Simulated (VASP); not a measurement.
A VASP 6.6.1 single-point calculation on CaI$_{2}$

INCAR

```
ISIF = 2
ISMEAR = -4
NBANDS = 19
MAXMIX = 5
NELM = 72
LREAL = .FALSE.
LWAVE = .FALSE.
PREC = Low
EDIFF = 1E-7
LCHARG = .FALSE.
SIGMA = 0.01
ENCUT = 520
NSW = 0
IBRION = -1
GGA = PS
LASPH = .TRUE.
```

KPOINTS

```
KPOINTS created by Atomic Simulation Environment
0
Gamma
6 6 4
0 0 0
```

POSCAR

```
Ca I
 1.0000000000000000
     4.4679959928146991    0.0000000000000000    0.0000000000000000
    -2.2339979964073495    3.8693980337846043   -0.0000000000000000
     0.0000000000000000   -0.0000000000000000    6.9731823903590682
 Ca  I
   1   2
Cartesian
 -0.0000000000000000 -0.0000000000000000 -0.0000000000000000
 -0.0000000000000001  2.5795986891897362  1.7718475793023558
  2.2339979964073491  1.2897993445948681  5.2013348110567117
```

The recommended PBE PAW datasets give the neutral cell 24 valence electrons.

Command

```
mpirun -np 1 vasp_std
```

OSZICAR

```
N       E                     dE             d eps       ncg     rms          rms(c)
DAV:   1     0.160946426927E+03    0.16095E+03   -0.10312E+04   912   0.108E+03
DAV:   2    -0.102826072437E+01   -0.16197E+03   -0.15914E+03  1203   0.235E+02
DAV:   3    -0.995133788019E+01   -0.89231E+01   -0.88878E+01  1151   0.530E+01
DAV:   4    -0.105739715876E+02   -0.62263E+00   -0.62098E+00  1719   0.113E+01
DAV:   5    -0.105775137176E+02   -0.35421E-02   -0.35416E-02  1210   0.999E-01    0.477E+00
DAV:   6    -0.105095459890E+02    0.67968E-01   -0.11954E-01  1131   0.197E+00    0.269E+00
DAV:   7    -0.105018148227E+02    0.77312E-02   -0.13519E-01  1166   0.219E+00    0.571E-01
DAV:   8    -0.105038260595E+02   -0.20112E-02   -0.95664E-03  1188   0.635E-01    0.273E-01
DAV:   9    -0.105040875930E+02   -0.26153E-03   -0.57710E-04  1322   0.129E-01    0.804E-02
DAV:  10    -0.105041646162E+02   -0.77023E-04   -0.33035E-04  1184   0.918E-02    0.253E-02
DAV:  11    -0.105041771245E+02   -0.12508E-04   -0.29655E-05  1270   0.271E-02    0.279E-02
DAV:  12    -0.105041797114E+02   -0.25869E-05   -0.11444E-06  1212   0.601E-03    0.234E-02
DAV:  13    -0.105041882387E+02   -0.85273E-05   -0.98442E-06  1099   0.157E-02    0.143E-03
DAV:  14    -0.105041886642E+02   -0.42553E-06   -0.44074E-07  1251   0.319E-03    0.284E-03
DAV:  15    -0.105041886690E+02   -0.47639E-08   -0.93580E-08  1014   0.187E-03
   1 F= -.10504189E+02 E0= -.10504189E+02  d E =0.000000E+00
```

From OUTCAR

```
k-points           NKPTS =     24   k-points in BZ     NKDIM =     24   number of bands    NBANDS=     19

   NELECT =      24.0000    total number of electrons

   dimension x,y,z NGX =    28 NGY =   28 NGZ =   40
   dimension x,y,z NGXF=    28 NGYF=   28 NGZF=   40

  energy-cutoff  :      520.00
  volume of cell :      120.56
      direct lattice vectors                 reciprocal lattice vectors
     4.467995993  0.000000000  0.000000000     0.223813988  0.129219066  0.000000000
    -2.233997996  3.869398034  0.000000000     0.000000000  0.258438132  0.000000000
     0.000000000  0.000000000  6.973182390     0.000000000  0.000000000  0.143406546

 k-points in reciprocal lattice and weights: KPOINTS created by Atomic Simulation Env
   0.00000000  0.00000000  0.00000000       0.007
   0.16666667  0.00000000  0.00000000       0.042
   0.33333333 -0.00000000  0.00000000       0.042
   0.50000000  0.00000000  0.00000000       0.021
   0.16666667  0.16666667  0.00000000       0.042
   0.33333333  0.16666667  0.00000000       0.083
   0.33333333  0.33333333  0.00000000       0.014
   0.00000000  0.00000000  0.25000000       0.014
   ...

 E-fermi :   1.5506

 k-point     1 :       0.0000    0.0000    0.0000
  band No.  band energies     occupation
      1     -38.1761      2.00000
      2     -19.2864      2.00000
      3     -19.2540      2.00000
      4     -19.2539      2.00000
      5     -10.0866      2.00000
      6      -9.5735      2.00000
      7      -1.2448      2.00000
      8       0.4873      2.00000
      9       0.4873      2.00000
     10       1.2645      2.00000
     11       1.2645      2.00000
     12       1.4904      2.00000
     13       5.5227      0.00000
     14       5.8390      0.00000
     15       5.8391      0.00000
     16       6.0048      0.00000
     17       6.5178      0.00000
     18       6.8558      0.00000
     19       6.8559      0.00000

 k-point     2 :       0.1667    0.0000    0.0000
  band No.  band energies     occupation
      1     -38.1756      2.00000
      2     -19.2832      2.00000
      3     -19.2649      2.00000
      4     -19.2562      2.00000
      5      -9.9943      2.00000
      6      -9.5649      2.00000
      7      -1.0511      2.00000
      8       0.1503      2.00000
      9       0.4548      2.00000
     10       0.5499      2.00000
     11       1.0905      2.00000
     12       1.3299      2.00000
     13       5.5116      0.00000
     14       6.0627      0.00000
     15       6.0985      0.00000
     16       6.4293      0.00000
     17       6.8581      0.00000
     18       6.9349      0.00000
     19       7.7131      0.00000

 k-point     3 :       0.3333   -0.0000    0.0000
  band No.  band energies     occupation
      1     -38.1747      2.00000
      2     -19.2873      2.00000
      3     -19.2761      2.00000
      4     -19.2605      2.00000
      5      -9.7879      2.00000
      6      -9.5594      2.00000
      7      -0.7482      2.00000
      8      -0.4519      2.00000
      9      -0.1691      2.00000
     10       0.4015      2.00000
     11       0.7754      2.00000
     12       0.8567      2.00000
     13       5.0742      0.00000
     14       6.4388      0.00000
     15       6.5739      0.00000
     16       7.0879      0.00000
     17       7.2564      0.00000
     18       7.7915      0.00000
     19       7.8406      0.00000

 ...

  Total       -0.3135807     -0.3135807     -0.1960914     -0.0000000      0.0000000      0.0000000
  in kB       -4.1674721     -4.1674721     -2.6060456     -0.0000000      0.0000000      0.0000000
  external PRESSURE =      -3.6469966 kB  Pullay stress =       0.0000000 kB

 POSITION                                       TOTAL-FORCE (eV/Angst)
 -----------------------------------------------------------------------------------
      0.00000      0.00000      0.00000        -0.000000      0.000000      0.000000
      0.00000      2.57960      1.77185        -0.000000      0.000000     -0.098482
      2.23400      1.28980      5.20133         0.000000     -0.000000      0.098482
 -----------------------------------------------------------------------------------
    total drift:                               -0.000000     -0.000000     -0.000000

  FREE ENERGIE OF THE ION-ELECTRON SYSTEM (eV)
  ---------------------------------------------------
  free  energy   TOTEN  =       -10.5041886690 eV

  energy  without entropy=      -10.5041886690  energy(sigma->0) =      -10.50418867
```

It converged. Results: gap between bands v and c on the k mesh 3.39 eV; least direct gap on the k mesh 4.03 eV; pressure -0.4 GPa; largest force 0.10 eV/Å. Band v is the last that the valence electrons fill when counted band by band, and c is the next.

On sound settings PBEsol gives a gap of 3.39 eV on its mesh and a pressure of -0.4 GPa for the intended cell.

The run took about 26 s on one core of a shared host (Intel Xeon Platinum 8488C) and held 0.16 GiB at most.
